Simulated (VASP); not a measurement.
# Rb2NaRhF6 (Fm-3m) in VASP: single point with r2SCAN

Aim: the single point of Rb2NaRhF6 with r2SCAN.

Everything below comes from runs of VASP 6.6.1. Logs are shortened: lines on timing, memory, paths and dates and some standing lists are left out, and cuts for length are marked.

**1. The cell of the first run**

It takes space group Fm-3m (No. 225, cubic). Conventional cell: a = 8.695 Å, b = 8.695 Å, c = 8.695 Å, α = 90.00°, β = 90.00°, γ = 90.00°. Rb (site symmetry -43m) has 12 F at 3.08 Å and 4 Rh at 3.77 Å and 4 Na at 3.77 Å within 4.0 Å. Within 2.7 Å of F (site symmetry 4mm) lie 1 Rh at 2.07 Å and 1 Na at 2.28 Å. Within 2.7 Å of Rh (site symmetry m-3m) lie 6 F at 2.07 Å. Na (site symmetry m-3m) has 6 F at 2.28 Å within 3.0 Å.

**2. Single point, r2SCAN**

The input, POSCAR:

```
Rb2NaRhF6
1.0
    0.0000000000      4.3475090000      4.3475090000
    4.3475090000      0.0000000000      4.3475090000
    4.3475090000      4.3475090000      0.0000000000
Rb F Rh Na
2 6 1 1
Direct
    0.2500000000      0.2500000000      0.2500000000
    0.7500000000      0.7500000000      0.7500000000
    0.7620000000      0.2380000000      0.2380000000
    0.2380000000      0.7620000000      0.2380000000
    0.2380000000      0.7620000000      0.7620000000
    0.7620000000      0.2380000000      0.7620000000
    0.2380000000      0.2380000000      0.7620000000
    0.7620000000      0.7620000000      0.2380000000
    0.0000000000      0.0000000000      0.0000000000
    0.5000000000      0.5000000000      0.5000000000
```

The input, INCAR.step1:

```
SYSTEM = Rb2NaRhF6
PREC = Accurate
ENCUT = 520
ISMEAR = -1
SIGMA = 0.1
LREAL = .False.
LASPH = .True.
NELM = 100
NBANDS = 52
GGA = PE
ALGO = Normal
EDIFF = 1E-4
LWAVE = .True.
LCHARG = .False.
```

The input, INCAR.step2:

```
SYSTEM = Rb2NaRhF6
PREC = Accurate
ENCUT = 520
EDIFF = 1E-7
ISMEAR = -1
SIGMA = 0.1
LREAL = .False.
LASPH = .True.
NELM = 100
ALGO = Normal
ISIF = 2
LWAVE = .False.
LCHARG = .False.
METAGGA = R2SCAN
LMIXTAU = .True.
NBANDS = 52
ISTART = 1
```

The input, KPOINTS:

```
Automatic mesh
0
Gamma
  5 5 5
  0 0 0
```

Potentials or basis: VASP PAW PBE potentials, release 64 (Rb_sv, F, Rh_pv, Na_pv).

On the command line:

```bash
> cat potpaw_PBE.64/Rb_sv/POTCAR potpaw_PBE.64/F/POTCAR potpaw_PBE.64/Rh_pv/POTCAR potpaw_PBE.64/Na_pv/POTCAR > POTCAR
> cp INCAR.step1 INCAR
> mpirun -np 1 vasp_std > vasp.out
> cp INCAR.step2 INCAR
> mpirun -np 1 vasp_std > vasp.out
```

OUTCAR:

```text
SYSTEM = Rb2NaRhF6
   PREC = Accurate
   ENCUT = 520
   EDIFF = 1E-7
   ISMEAR = -1
   LREAL = .False.
   LASPH = .True.
   NELM = 100
   ISIF = 2
   METAGGA = R2SCAN
   ISTART = 1

 ion  position               nearest neighbor table
   1  0.250  0.250  0.250-   3 3.08   6 3.08   8 3.08   4 3.08   5 3.08   8 3.08   5 3.08   6 3.08
                             7 3.08   3 3.08   4 3.08   7 3.08   9 3.77  10 3.77   9 3.77   9 3.77
   2  0.750  0.750  0.750-   5 3.08   6 3.08   8 3.08   3 3.08   4 3.08   8 3.08   3 3.08   6 3.08
                             7 3.08   4 3.08   5 3.08   7 3.08  10 3.77   9 3.77  10 3.77   9 3.77
   3  0.762  0.238  0.238-   9 2.07  10 2.28   1 3.08   2 3.08   2 3.08   1 3.08
   4  0.238  0.762  0.238-   9 2.07  10 2.28   1 3.08   2 3.08   2 3.08   1 3.08
   5  0.238  0.762  0.762-   9 2.07  10 2.28   2 3.08   2 3.08   1 3.08   1 3.08
   6  0.762  0.238  0.762-   9 2.07  10 2.28   2 3.08   2 3.08   1 3.08   1 3.08
   7  0.238  0.238  0.762-   9 2.07  10 2.28   1 3.08   2 3.08   2 3.08   1 3.08
   8  0.762  0.762  0.238-   9 2.07  10 2.28   2 3.08   2 3.08   1 3.08   1 3.08
   9  0.000  0.000  0.000-   3 2.07   4 2.07   5 2.07   6 2.07   7 2.07   8 2.07   1 3.77   2 3.77
                             2 3.77   2 3.77   2 3.77   1 3.77   1 3.77   1 3.77
  10  0.500  0.500  0.500-   3 2.28   4 2.28   5 2.28   6 2.28   7 2.28   8 2.28   1 3.77   2 3.77
                             1 3.77   1 3.77   1 3.77   2 3.77   2 3.77   2 3.77

  LATTYP: Found a face centered cubic cell.
 ALAT       =     8.6950180000

  Lattice vectors:

 A1 = (   0.0000000000,   4.3475090000,   4.3475090000)
 A2 = (   4.3475090000,   0.0000000000,   4.3475090000)
 A3 = (   4.3475090000,   4.3475090000,   0.0000000000)

Analysis of symmetry for initial positions (statically):
=====================================================================
 Subroutine PRICEL returns:
 Original cell was already a primitive cell.

 Routine SETGRP: Setting up the symmetry group for a
 face centered cubic supercell.

 Subroutine GETGRP returns: Found 48 space group operations
 (whereof 48 operations were pure point group operations)
 out of a pool of 48 trial point group operations.

The static configuration has the point symmetry O_h .

Analysis of symmetry for dynamics (positions and initial velocities):
=====================================================================
 Subroutine PRICEL returns:
 Original cell was already a primitive cell.

 Routine SETGRP: Setting up the symmetry group for a
 face centered cubic supercell.

 Subroutine GETGRP returns: Found 48 space group operations
 (whereof 48 operations were pure point group operations)
 out of a pool of 48 trial point group operations.

The dynamic configuration has the point symmetry O_h .

 Subroutine INISYM returns: Found 48 space group operations
 (whereof 48 operations are pure point group operations),
 and found     1 'primitive' translations

----------------------------------------------------------------------------------------

                                     Primitive cell

  volume of cell :     164.3431

  direct lattice vectors                    reciprocal lattice vectors
     0.000000000  4.347509000  4.347509000    -0.115008388  0.115008388  0.115008388
     4.347509000  0.000000000  4.347509000     0.115008388 -0.115008388  0.115008388
     4.347509000  4.347509000  0.000000000     0.115008388  0.115008388 -0.115008388

  length of vectors
     6.148306190  6.148306190  6.148306190     0.199200371  0.199200371  0.199200371

  position of ions in fractional coordinates (direct lattice)
     0.250000000  0.250000000  0.250000000
     0.750000000  0.750000000  0.750000000
     0.762000000  0.238000000  0.238000000
     0.238000000  0.762000000  0.238000000
     0.238000000  0.762000000  0.762000000
     0.762000000  0.238000000  0.762000000
     0.238000000  0.238000000  0.762000000
     0.762000000  0.762000000  0.238000000
     0.000000000  0.000000000  0.000000000
     0.500000000  0.500000000  0.500000000

  ion indices of the primitive-cell ions
   primitive index   ion index
                 1           1
                 2           2
                 3           3
                 4           4
                 5           5
                 6           6
                 7           7
                 8           8
                 9           9
                10          10

----------------------------------------------------------------------------------------

 KPOINTS: Automatic mesh

Automatic generation of k-mesh.
 Grid dimensions read from file:
 generate k-points for:    5    5    5

 Generating k-lattice:

  Cartesian coordinates                     Fractional coordinates (reciprocal lattice)
    -0.023001678  0.023001678  0.023001678     0.200000000  0.000000000  0.000000000
     0.023001678 -0.023001678  0.023001678     0.000000000  0.200000000  0.000000000
     0.023001678  0.023001678 -0.023001678     0.000000000  0.000000000  0.200000000

  Length of vectors
     0.039840074  0.039840074  0.039840074

  Shift w.r.t. Gamma in fractional coordinates (k-lattice)
     0.000000000  0.000000000  0.000000000

 Subroutine IBZKPT returns following result:
 ===========================================

 Found     10 irreducible k-points:

 Following reciprocal coordinates:
            Coordinates               Weight
  0.000000  0.000000  0.000000      1.000000
  0.200000  0.000000  0.000000      8.000000
  0.400000  0.000000  0.000000      8.000000
  0.200000  0.200000  0.000000      6.000000
  0.400000  0.200000  0.000000     24.000000
 -0.400000  0.200000  0.000000     24.000000
 -0.200000  0.200000  0.000000     12.000000
  0.400000  0.400000  0.000000      6.000000
 -0.400000  0.400000  0.000000     12.000000
 -0.400000  0.400000  0.200000     24.000000
   k-points           NKPTS =     10   k-points in BZ     NKDIM =     10   number of bands    NBANDS=     52
   number of dos      NEDOS =    301   number of ions     NIONS =     10
   total plane-waves  NPLWV = 110592
   dimension x,y,z NGX =    48 NGY =   48 NGZ =   48
   dimension x,y,z NGXF=    96 NGYF=   96 NGZF=   96
   ions per type =               2   6   1   1
   NGX,Y,Z   is equivalent  to a cutoff of  12.98, 12.98, 12.98 a.u.
   NGXF,Y,Z  is equivalent  to a cutoff of  25.96, 25.96, 25.96 a.u.
 SYSTEM =  Rb2NaRhF6
   PREC   = accura    normal or accurate (medium, high low for compatibility)
   ISTART =      1    job   : 0-new  1-cont  2-samecut
   ICHARG =      0    charge: 1-file 2-atom 10-const
   ISPIN  =      1    spin polarized calculation?
   LNONCOLLINEAR =      F non collinear calculations
   LSORBIT =      F    spin-orbit coupling
   LASPH  =      T    aspherical Exc in radial PAW
   ENCUT  =  520.0 eV  38.22 Ry    6.18 a.u.  11.43 11.43 11.43*2*pi/ulx,y,z
   NELM   =    100;   NELMIN=  2; NELMDL=  0     # of ELM steps
   EDIFF  = 0.1E-06   stopping-criterion for ELM
   LREAL  =      F    real-space projection
   EDIFFG = 0.1E-05   stopping-criterion for IOM
   NSW    =      0    number of steps for IOM
   IBRION =     -1    ionic relax: 0-MD 1-quasi-New 2-CG
   NFREE  =      0    steps in history (QN), initial steepest desc. (CG)
   ISIF   =      2    stress and relaxation
   ISYM   =      2    0-nonsym 1-usesym 2-fastsym
   POTIM  = 0.5000    time-step for ionic-motion
   TEBEG  =    0.0;   TEEND  =   0.0 temperature during run
   PSTRESS=    0.0 pullay stress
   NELECT =      82.0000    total number of electrons
   NUPDOWN=      -1.0000    fix difference up-down
   EMIN   =  10.00;   EMAX   =-10.00  energy-range for DOS
   EFERMI =   0.00;   METHOD = LEGACY
   ISMEAR =    -1;   SIGMA  =   0.10  broadening in eV -4-tet -1-fermi 0-gaus
   EFERMI_NEDOS =   21; number of points for ismear=-14 and -15
   IALGO  =     38    algorithm
   IMIX   =      4    mixing-type and parameters
     AMIX     =   0.40;   BMIX     =  1.00
     AMIX_MAG =   1.60;   BMIX_MAG =  1.00
  volume/ion in A,a.u.               =      16.43       110.90
  Fermi-wavevector in a.u.,A,eV,Ry     =   1.298461  2.453736 22.939441  1.686001
  Thomas-Fermi vector in A             =   2.429788
   LORBIT       =      0    0 simple, 1 ext, 2 COOP (PROOUT), +10 PAW based schemes
   METAGGA = R2SCAN    functional components
   LHFCALC =     F    Hartree Fock is set to
   AEXX    =    0.0000 exact exchange contribution
   IVDW    =     0    specifies the selected vdW correction
   LEPSILON=     F    determine dielectric tensor
   LRPA    =     F    only Hartree local field effects (RPA)
 non-spin polarized calculation
  energy-cutoff  :      520.00
  volume of cell :      164.34
 maximum number of plane-waves:      4477
 NGX is ok and might be reduce to    48
   NGX = 23   NGY = 23   NGZ = 23

 number of electron      81.9999963 magnetization

 Free energy of the ion-electron system (eV)
  ---------------------------------------------------
  ext. energy  EPLUGINS =         0.00000000
  ---------------------------------------------------
  free energy    TOTEN  =      -100.36586959 eV

  energy without entropy =     -100.36581095  energy(sigma->0) =     -100.36584027

 E-fermi :   0.6677     XC(G=0):  -9.5975

 val. band max:       -0.5214216482   @ k =  -0.4000   0.4000   0.0000
 cond. band min:       1.7218735661   @ k =   0.4000   0.4000   0.0000
 fundamental gap:      2.2432952143
 Fermi energy:         0.6677395214

 k-point     1 :       0.0000    0.0000    0.0000
  band No.  band energies     occupation
      1     -47.9194      2.00000
      2     -47.9194      2.00000
      3     -47.9194      2.00000
      4     -25.7393      2.00000
      5     -25.6681      2.00000
      6     -23.5290      2.00000
[... 44 lines left out ...]
     51      10.5308      0.00000
     52      10.5308      0.00000
[... 493 lines left out ...]
     51      10.1105      0.00000
     52      10.4640      0.00000

------------------------ aborting loop because EDIFF is reached ----------------------------------------

  FORCE on cell =-STRESS in cart. coord.  units (eV):
  Direction    XX          YY          ZZ          XY          YZ          ZX
  --------------------------------------------------------------------------------------
  -------------------------------------------------------------------------------------
  Total       -6.2089089     -6.2089089     -6.2089089      0.0000000     -0.0000000      0.0000000
  in kB      -60.5305197    -60.5305197    -60.5305197      0.0000000     -0.0000000      0.0000000
  external PRESSURE =     -60.5305197 kB  Pullay stress =       0.0000000 kB

 VOLUME and BASIS-vectors are now :
 -----------------------------------------------------------------------------
  energy-cutoff  :      520.00
  volume of cell :      164.34
      direct lattice vectors                 reciprocal lattice vectors
     0.000000000  4.347509000  4.347509000    -0.115008388  0.115008388  0.115008388
     4.347509000  0.000000000  4.347509000     0.115008388 -0.115008388  0.115008388
     4.347509000  4.347509000  0.000000000     0.115008388  0.115008388 -0.115008388

 POSITION                                       TOTAL-FORCE (eV/Angst)
 -----------------------------------------------------------------------------------
      2.17375      2.17375      2.17375        -0.000000      0.000000      0.000000
      6.52126      6.52126      6.52126        -0.000000     -0.000000     -0.000000
      2.06941      4.34751      4.34751        -0.996429     -0.000000      0.000000
      4.34751      2.06941      4.34751        -0.000000     -0.996429      0.000000
      6.62560      4.34751      4.34751         0.996429     -0.000000      0.000000
      4.34751      6.62560      4.34751        -0.000000      0.996429      0.000000
      4.34751      4.34751      2.06941        -0.000000     -0.000000     -0.996429
      4.34751      4.34751      6.62560        -0.000000     -0.000000      0.996429
      0.00000      0.00000      0.00000        -0.000000     -0.000000      0.000000
      4.34751      4.34751      4.34751        -0.000000     -0.000000     -0.000000
 -----------------------------------------------------------------------------------
    total drift:                                0.000000      0.000000      0.000000

  FREE ENERGIE OF THE ION-ELECTRON SYSTEM (eV)
  ---------------------------------------------------
  free  energy   TOTEN  =      -100.3658695871 eV

  energy  without entropy=     -100.3658109454  energy(sigma->0) =     -100.36584027
```

Wall time 8.3 min (1 thread of Intel Xeon Platinum 8259CL at 2.50GHz (Skylake/Cascade Lake), shared host); peak memory 0.41 GiB.

What came out:

| Quantity | Value |
| --- | --- |
| Free energy | -100.3659 eV |
| Pressure | -6.1 GPa |
| Largest force | 0.996 eV/Å |
| Band gap on the k mesh | 2.24 eV, indirect (the least direct gap lies 0.5 meV higher) |

Forces on the atoms (eV/Å):
```
Rb   0.000  0.000  0.000
Rb   0.000  0.000  0.000
F   -0.996  0.000  0.000
F    0.000 -0.996  0.000
F    0.996  0.000  0.000
F    0.000  0.996  0.000
F    0.000  0.000 -0.996
F    0.000  0.000  0.996
Rh   0.000  0.000  0.000
Na   0.000  0.000  0.000
```

Caveat: the PAW data sets were made with another functional, which shifts forces and pressure a little. A k mesh can miss the band edges.
